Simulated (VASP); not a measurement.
A convergence study with VASP on Os (space group no. 194 when undisturbed): a few settings are varied, all else stays as given below, so the limit is that of these other settings. One atom is moved off its site, so that forces are finite.

```
Os
1.0
    1.35817    -2.35243     0.00000
    1.35817     2.35243     0.00000
    0.00000     0.00000     4.29840
Os
2
Direct
  0.33333   0.66667   0.26163
  0.66667   0.33333   0.75000
```

Computed with PBE GGA, VASP's PBE PAW potentials (set 64) (plane waves; VASP). The last row used: 300 eV cut-off, 14×14×8 Γ-centred mesh, Fermi-Dirac smearing of 0.10 eV, potentials Os.

```csv
setting,E (eV/atom),pressure (GPa),largest force (eV/Å),irreducible k-points
EDIFF = 1E-01,?,?,0.943,168
EDIFF = 1E-02,-11.2024,17.69,0.943,168
EDIFF = 1E-03,-11.2017,16.20,0.945,168
EDIFF = 1E-04,-11.2017,?,?,168
EDIFF = 1E-05,-11.2017,16.16,0.945,168
EDIFF = 1E-06,-11.2017,16.17,0.945,168
EDIFF = 1E-07,-11.2017,16.17,0.945,168
EDIFF = 1E-08,-11.2017,16.17,0.945,168
EDIFF = 1E-10,-11.2017,16.17,0.945,168
```

Q: Complete the blanks.

A: 
- EDIFF = 1E-04, pressure (GPa): 16.23
- EDIFF = 1E-04, largest force (eV/Å): 0.946
- EDIFF = 1E-01, E (eV/atom): -11.2023
- EDIFF = 1E-01, pressure (GPa): 17.67

Left out are rungs that failed or repeat a setting and relaxations that didn't move; long series are thinned to 24 rows.

The structure is a typed Os crystal (space group no. 194). The cell was not relaxed at this level, it is distorted from the ideal structure.
